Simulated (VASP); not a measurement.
Data:

```
CELL_PARAMETERS angstrom
      0.00000     3.07939     3.07939
      3.07939     0.00000     3.07939
      3.07939     3.07939     0.00000
ATOMIC_POSITIONS crystal
  Hg 0.00000 0.00000 0.00000
  Se 0.25000 0.25000 0.25000
```

Calculation: r2SCAN+rVV10, VASP's PBE PAW potentials (set 64) (plane waves; VASP 6.6.1). Settings: 400 eV cut-off, 12×12×12 Γ-centred mesh, tetrahedra with Blöchl corrections, potentials Hg Se.

Unless said otherwise, spin-orbit coupling is left out, though it shifts the bands of the heavy elements here.

What does the run give for the energy per atom (σ→0), band gap (over mesh and band path) with the smallest direct gap where there is one?

```
Item                                                                   Value
----------------------------------  ----------------------------------------
band gap (over mesh and band path)  none (metal, semimetal or under 0.01 eV)
energy per atom (σ→0)                                        -31.829 eV/atom
```

The structure comes from a measured HgSe entry (F-43m) of the Crystallography Open Database, whose conditions weren't checked. It was relaxed first.
